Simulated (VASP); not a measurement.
# MnCl2 (Fm-3m) in VASP: single point with r2SCAN+U

Aim: the single point of MnCl2 with r2SCAN+U.

Everything below comes from runs of VASP 6.6.1. Logs are shortened: lines on timing, memory, paths and dates and some standing lists are left out, and cuts for length are marked.

## Step 1: The cell of the first run

The structure is cubic, space group Fm-3m (No. 225). The conventional cell has a = 6.327 Å, b = 6.327 Å, c = 6.327 Å, α = 90.00°, β = 90.00°, γ = 90.00°. Within 3.6 Å of Mn (site symmetry m-3m) lie 8 Cl at 2.74 Å. Cl (site symmetry -43m) has 4 Mn at 2.74 Å and 6 Cl at 3.16 Å within 3.6 Å.

## Step 2: Single point, r2SCAN+U, collinear spin, ferromagnetic start

POSCAR reads:

```
MnCl2
1.0
    0.0000000000      3.1637246900      3.1637246900
    3.1637246900      0.0000000000      3.1637246900
    3.1637246900      3.1637246900      0.0000000000
Mn Cl
1 2
Direct
    0.0000000000      0.0000000000      0.0000000000
    0.2500000000      0.2500000000      0.2500000000
    0.7500000000      0.7500000000      0.7500000000
```

INCAR.step1 reads:

```
PREC = Accurate
ENCUT = 520
ISMEAR = 0
SIGMA = 0.05
LREAL = F
LASPH = T
NELM = 150
ISPIN = 2
MAGMOM = 5 0 0
LMAXMIX = 4
LDAU = T
LDAUTYPE = 2
LDAUL = 2 -1
LDAUU = 1 0
LDAUJ = 0 0
NBANDS = 24
GGA = PE
ALGO = Normal
EDIFF = 1E-4
LWAVE = T
LCHARG = F
```

INCAR.step2 reads:

```
PREC = Accurate
ENCUT = 520
EDIFF = 1E-6
ISMEAR = 0
SIGMA = 0.05
LREAL = F
LASPH = T
NELM = 150
ALGO = Normal
ISIF = 2
LWAVE = F
LCHARG = F
ISPIN = 2
MAGMOM = 5 0 0
LORBIT = 11
LMAXMIX = 4
LDAU = T
LDAUTYPE = 2
LDAUL = 2 -1
LDAUU = 1 0
LDAUJ = 0 0
LDAUPRINT = 1
METAGGA = R2SCAN
LMIXTAU = T
NBANDS = 24
ISTART = 1
```

KPOINTS reads:

```
Automatic mesh
0
Gamma
  5 5 5
```

Potentials or basis: VASP PAW PBE potentials, release 64 (Mn_pv, Cl).

Started as:

```sh
$ cat potpaw_PBE.64/Mn_pv/POTCAR potpaw_PBE.64/Cl/POTCAR > POTCAR
$ cp INCAR.step1 INCAR
$ mpirun -np 1 vasp_std > vasp.out
$ cp INCAR.step2 INCAR
$ mpirun -np 1 vasp_std > vasp.out
```

OUTCAR:

```text
PREC = Accurate
   ENCUT = 520
   EDIFF = 1E-6
   ISMEAR = 0
   LREAL = F
   LASPH = T
   NELM = 150
   ISIF = 2
   ISPIN = 2
   LORBIT = 11
   METAGGA = R2SCAN
   ISTART = 1

 ion  position               nearest neighbor table
   1  0.000  0.000  0.000-   3 2.74   3 2.74   3 2.74   2 2.74   2 2.74   2 2.74   3 2.74   2 2.74

   2  0.250  0.250  0.250-   1 2.74   1 2.74   1 2.74   1 2.74
   3  0.750  0.750  0.750-   1 2.74   1 2.74   1 2.74   1 2.74

  LATTYP: Found a face centered cubic cell.
 ALAT       =     6.3274493800

  Lattice vectors:

 A1 = (   0.0000000000,   3.1637246900,   3.1637246900)
 A2 = (   3.1637246900,   0.0000000000,   3.1637246900)
 A3 = (   3.1637246900,   3.1637246900,   0.0000000000)

Analysis of symmetry for initial positions (statically):
=====================================================================
 Subroutine PRICEL returns:
 Original cell was already a primitive cell.

 Routine SETGRP: Setting up the symmetry group for a
 face centered cubic supercell.

 Subroutine GETGRP returns: Found 48 space group operations
 (whereof 48 operations were pure point group operations)
 out of a pool of 48 trial point group operations.

The static configuration has the point symmetry O_h .

Analysis of symmetry for dynamics (positions and initial velocities):
=====================================================================
 Subroutine PRICEL returns:
 Original cell was already a primitive cell.

 Routine SETGRP: Setting up the symmetry group for a
 face centered cubic supercell.

 Subroutine GETGRP returns: Found 48 space group operations
 (whereof 48 operations were pure point group operations)
 out of a pool of 48 trial point group operations.

The dynamic configuration has the point symmetry O_h .

Analysis of structural, dynamic, and magnetic symmetry:
=====================================================================
 Subroutine PRICEL returns:
 Original cell was already a primitive cell.

 Routine SETGRP: Setting up the symmetry group for a
 face centered cubic supercell.

 Subroutine GETGRP returns: Found 48 space group operations
 (whereof 48 operations were pure point group operations)
 out of a pool of 48 trial point group operations.

The overall configuration has the point symmetry O_h .

 Subroutine INISYM returns: Found 48 space group operations
 (whereof 48 operations are pure point group operations),
 and found     1 'primitive' translations

----------------------------------------------------------------------------------------

                                     Primitive cell

  volume of cell :      63.3324

  direct lattice vectors                    reciprocal lattice vectors
     0.000000000  3.163724690  3.163724690    -0.158041565  0.158041565  0.158041565
     3.163724690  0.000000000  3.163724690     0.158041565 -0.158041565  0.158041565
     3.163724690  3.163724690  0.000000000     0.158041565  0.158041565 -0.158041565

  length of vectors
     4.474182364  4.474182364  4.474182364     0.273736020  0.273736020  0.273736020

  position of ions in fractional coordinates (direct lattice)
     0.000000000  0.000000000  0.000000000
     0.250000000  0.250000000  0.250000000
     0.750000000  0.750000000  0.750000000

  ion indices of the primitive-cell ions
   primitive index   ion index
                 1           1
                 2           2
                 3           3

----------------------------------------------------------------------------------------

[... 65 lines left out ...]
   NELECT =      27.0000    total number of electrons
   NUPDOWN=      -1.0000    fix difference up-down
   EMIN   =  10.00;   EMAX   =-10.00  energy-range for DOS
   EFERMI =   0.00;   METHOD = LEGACY
   ISMEAR =     0;   SIGMA  =   0.05  broadening in eV -4-tet -1-fermi 0-gaus
   EFERMI_NEDOS =   21; number of points for ismear=-14 and -15
   IALGO  =     38    algorithm
   IMIX   =      4    mixing-type and parameters
     AMIX     =   0.40;   BMIX     =  1.00
     AMIX_MAG =   1.60;   BMIX_MAG =  1.00
  volume/ion in A,a.u.               =      21.11       142.46
  Fermi-wavevector in a.u.,A,eV,Ry     =   1.232123  2.328375 20.655374  1.518127
  Thomas-Fermi vector in A             =   2.366906
   LORBIT       =     11    0 simple, 1 ext, 2 COOP (PROOUT), +10 PAW based schemes
 LDA+U is selected, type is set to LDAUTYPE =  2
   angular momentum for each species LDAUL =     2   -1
   U (eV)           for each species LDAUU =   1.0  0.0
   J (eV)           for each species LDAUJ =   0.0  0.0
   METAGGA = R2SCAN    functional components
   LHFCALC =     F    Hartree Fock is set to
   AEXX    =    0.0000 exact exchange contribution
   IVDW    =     0    specifies the selected vdW correction
   LEPSILON=     F    determine dielectric tensor
   LRPA    =     F    only Hartree local field effects (RPA)
 spin polarized calculation
 Gauss-broadening in eV      SIGMA  =   0.05
  energy-cutoff  :      520.00
  volume of cell :       63.33
 maximum number of plane-waves:      1716
 NGX is ok and might be reduce to    36
   NGX = 17   NGY = 17   NGZ = 17

atom =   1  type =  1  l = 2

 onsite density matrix

spin component  1

  0.9531 -0.0000  0.0000 -0.0000  0.0000
 -0.0000  0.9531 -0.0000 -0.0000 -0.0000
  0.0000 -0.0000  0.9345 -0.0000 -0.0000
 -0.0000 -0.0000 -0.0000  0.9531  0.0000
  0.0000 -0.0000 -0.0000  0.0000  0.9345

spin component  2

  0.0453  0.0000  0.0000  0.0000 -0.0000
  0.0000  0.0453 -0.0000 -0.0000  0.0000
  0.0000 -0.0000  0.0062  0.0000 -0.0000
  0.0000 -0.0000  0.0000  0.0453 -0.0000
 -0.0000  0.0000 -0.0000 -0.0000  0.0062

 occupancies and eigenvectors

  o =  0.0062  v =  0.0000  0.0000  0.0000  0.0000  0.0000 -0.0000 -0.0000  0.9996 -0.0000  0.0265      0.0000  0.0000  0.0000  0.0000  0.0000  0.0000  0.0000  0.0000  0.0000  0.0000
  o =  0.0062  v =  0.0000  0.0000  0.0000  0.0000  0.0000  0.0000  0.0000 -0.0265  0.0000  0.9996      0.0000  0.0000  0.0000  0.0000  0.0000  0.0000  0.0000  0.0000  0.0000  0.0000
  o =  0.0453  v =  0.0000  0.0000  0.0000  0.0000  0.0000  0.0030  0.8203 -0.0000 -0.5719 -0.0000      0.0000  0.0000  0.0000  0.0000  0.0000  0.0000  0.0000  0.0000  0.0000  0.0000
  o =  0.0453  v =  0.0000  0.0000  0.0000  0.0000  0.0000  0.0068 -0.5719 -0.0000 -0.8203  0.0000      0.0000  0.0000  0.0000  0.0000  0.0000  0.0000  0.0000  0.0000  0.0000  0.0000
  o =  0.0453  v =  0.0000  0.0000  0.0000  0.0000  0.0000 -1.0000 -0.0014 -0.0000 -0.0073  0.0000      0.0000  0.0000  0.0000  0.0000  0.0000  0.0000  0.0000  0.0000  0.0000  0.0000
  o =  0.9345  v =  0.0000 -0.0000 -0.0171  0.0000  0.9999  0.0000  0.0000  0.0000  0.0000  0.0000      0.0000  0.0000  0.0000  0.0000  0.0000  0.0000  0.0000  0.0000  0.0000  0.0000
  o =  0.9345  v =  0.0000 -0.0000 -0.9999  0.0000 -0.0171  0.0000  0.0000  0.0000  0.0000  0.0000      0.0000  0.0000  0.0000  0.0000  0.0000  0.0000  0.0000  0.0000  0.0000  0.0000
  o =  0.9531  v =  0.0000  0.8548 -0.0000 -0.5189  0.0000  0.0000  0.0000  0.0000  0.0000  0.0000      0.0000  0.0000  0.0000  0.0000  0.0000  0.0000  0.0000  0.0000  0.0000  0.0000
  o =  0.9531  v =  0.0000  0.5189 -0.0000  0.8548  0.0000  0.0000  0.0000  0.0000  0.0000  0.0000      0.0000  0.0000  0.0000  0.0000  0.0000  0.0000  0.0000  0.0000  0.0000  0.0000
  o =  0.9531  v =  1.0000  0.0000  0.0000  0.0000  0.0000  0.0000  0.0000  0.0000  0.0000  0.0000      0.0000  0.0000  0.0000  0.0000  0.0000  0.0000  0.0000  0.0000  0.0000  0.0000

 number of electron      26.9999989 magnetization       4.9999995

 Free energy of the ion-electron system (eV)
  ---------------------------------------------------
  ext. energy  EPLUGINS =         0.00000000
  ---------------------------------------------------
  free energy    TOTEN  =       -30.63107640 eV

  energy without entropy =      -30.63107640  energy(sigma->0) =      -30.63107640

 E-fermi :   2.8826     XC(G=0):  -9.9654

 val. band max:        2.5229052680   @ k =  -0.4000   0.4000   0.2000
 cond. band min:       5.9171028242   @ k =   0.0000   0.0000   0.0000
 fundamental gap:      3.3941975562
 Fermi energy:         2.8826252670

 spin component 1

 k-point     1 :       0.0000    0.0000    0.0000
  band No.  band energies     occupation
      1     -49.4432      1.00000
      2     -49.4432      1.00000
      3     -49.4431      1.00000
      4     -13.1571      1.00000
      5     -11.1987      1.00000
      6      -1.9817      1.00000
[... 259 lines left out ...]
     23      15.6443      0.00000
     24      15.7621      0.00000
 Fermi energy:         2.8826252670

 spin component 2

 k-point     1 :       0.0000    0.0000    0.0000
  band No.  band energies     occupation
      1     -42.9316      1.00000
      2     -42.9315      1.00000
      3     -42.9315      1.00000
      4     -13.0377      1.00000
      5     -11.0699      1.00000
      6      -0.8874      1.00000
[... 259 lines left out ...]
     23      16.2389      0.00000
     24      16.5812      0.00000

------------------------ aborting loop because EDIFF is reached ----------------------------------------

  FORCE on cell =-STRESS in cart. coord.  units (eV):
  Direction    XX          YY          ZZ          XY          YZ          ZX
  --------------------------------------------------------------------------------------
  -------------------------------------------------------------------------------------
  Total        0.2597659      0.2597659      0.2597659      0.0000000      0.0000000      0.0000000
  in kB        6.5715333      6.5715333      6.5715333      0.0000000      0.0000000      0.0000000
  external PRESSURE =       6.5715333 kB  Pullay stress =       0.0000000 kB

 VOLUME and BASIS-vectors are now :
 -----------------------------------------------------------------------------
  energy-cutoff  :      520.00
  volume of cell :       63.33
      direct lattice vectors                 reciprocal lattice vectors
     0.000000000  3.163724690  3.163724690    -0.158041565  0.158041565  0.158041565
     3.163724690  0.000000000  3.163724690     0.158041565 -0.158041565  0.158041565
     3.163724690  3.163724690  0.000000000     0.158041565  0.158041565 -0.158041565

 POSITION                                       TOTAL-FORCE (eV/Angst)
 -----------------------------------------------------------------------------------
      0.00000      0.00000      0.00000         0.000000      0.000000      0.000000
      1.58186      1.58186      1.58186        -0.000000     -0.000000     -0.000000
      4.74559      4.74559      4.74559         0.000000      0.000000      0.000000
 -----------------------------------------------------------------------------------
    total drift:                               -0.000000      0.000000      0.000000

  FREE ENERGIE OF THE ION-ELECTRON SYSTEM (eV)
  ---------------------------------------------------
  free  energy   TOTEN  =       -30.6310764017 eV

  energy  without entropy=      -30.6310764017  energy(sigma->0) =      -30.63107640

 total charge

# of ion       s       p       d       tot
------------------------------------------
    1        0.151   6.095   4.863  11.108
    2        1.611   3.587   0.000   5.198
    3        1.611   3.587   0.000   5.198
--------------------------------------------------
tot          3.372  13.270   4.863  21.504

 magnetization (x)

# of ion       s       p       d       tot
------------------------------------------
    1        0.026   0.018   4.571   4.616
    2        0.009   0.054   0.000   0.062
    3        0.009   0.054   0.000   0.062
--------------------------------------------------
tot          0.044   0.125   4.571   4.741
```

Run time: 3.5 min. Hardware: 1 thread of Intel Xeon 8259CL, shared host; peak memory 0.26 GiB.

What came out:

* Free energy: -30.6311 eV
* Pressure: 0.7 GPa
* Band gap on the k mesh: 3.39 eV (least direct gap 3.51 eV)
* Net moment: 5.00 μB per cell
* Site moments: Mn +4.62; Cl +0.06 μB
* Valence electrons inside the program's atomic spheres: Mn 11.11; Cl 5.20

Eigenvalues of the final occupation matrices:
| site | spin | trace | eigenvalues |
| --- | --- | --- | --- |
| site 1 d | 1 | 4.73 | 0.93 0.93 0.95 0.95 0.95 |
| site 1 d | 2 | 0.15 | 0.01 0.01 0.05 0.05 0.05 |

Caveat: the PAW data sets were made with another functional, which shifts forces and pressure a little; an odd mesh through Γ misses points on the zone boundary, where band edges can lie; a cell with one magnetic atom can't hold antiferromagnetic order, which such compounds often take.
